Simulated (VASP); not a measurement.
Given:

```
CoTi
1.0
    2.92310     0.00000     0.00000
    0.00000     2.92310     0.00000
    0.00000     0.00000     2.92310
Ti Co
1 1
Cartesian
  0.00000   0.00000   0.00000
  1.46155   1.46155   1.46155
```

The numbers are results of PBE GGA, VASP's PBE PAW potentials (set 64) (plane waves; VASP), not measurements. Numerical set-up: 300 eV cut-off, 15×15×15 Γ-centred mesh, Gaussian smearing of 0.27 eV, potentials Ti_sv Co.

At this cut-off the stress carries a Pulay error, which pulls relaxed volumes low. Energy and stress use the plane-wave basis of the starting cell. The run has a spin-polarised start.

Task: The ions, cell shape and volume are relaxed. Predict the relaxed structure.

Result: 
```
CoTi
1.0
    2.96974     0.00000     0.00000
    0.00000     2.96974     0.00000
    0.00000     0.00000     2.96974
Ti Co
1 1
Direct
  0.00000   0.00000   0.00000
  0.50000   0.50000   0.50000
```
Space group Pm-3m (221), at a tolerance of 0.03 Å. The cell ends with 0.00 μB, on the sites 0.00 0.01 μB.

Task: How do energy and volume change from the first to the last step?

Result: The energy (σ→0) changes by -7.7 meV/atom and the volume by +4.9 %, in 4 ionic steps. The energy drop is well below what the pressures imply over this volume change, so at this coarse set-up it is no measure of the energy of compression.

| step | E(σ→0) (eV) | max force (eV/Å) | pressure (GPa) | volume (Å³) |
|---|---|---|---|---|
| 1 | -15.6042 | 0.000 | 10.70 | 24.98 |
| 2 | -15.5428 | 0.000 | -11.58 | 28.11 |
| 3 | -15.6196 | 0.000 | 0.53 | 26.11 |
| 4 | -15.6196 | 0.000 | 0.00 | 26.19 |

The structure comes from a computed database's TiCo entry, with the starting cell rescaled; how it stands against other phases isn't given here. This run relaxes it. Symmetry was kept, so distortions that lower it aren't found. The run is one of a series of settings (EDIFFG = -0.01, IBRION = 2, ISIF = 3, NSW = 50 against the base run), some of them coarse on purpose.
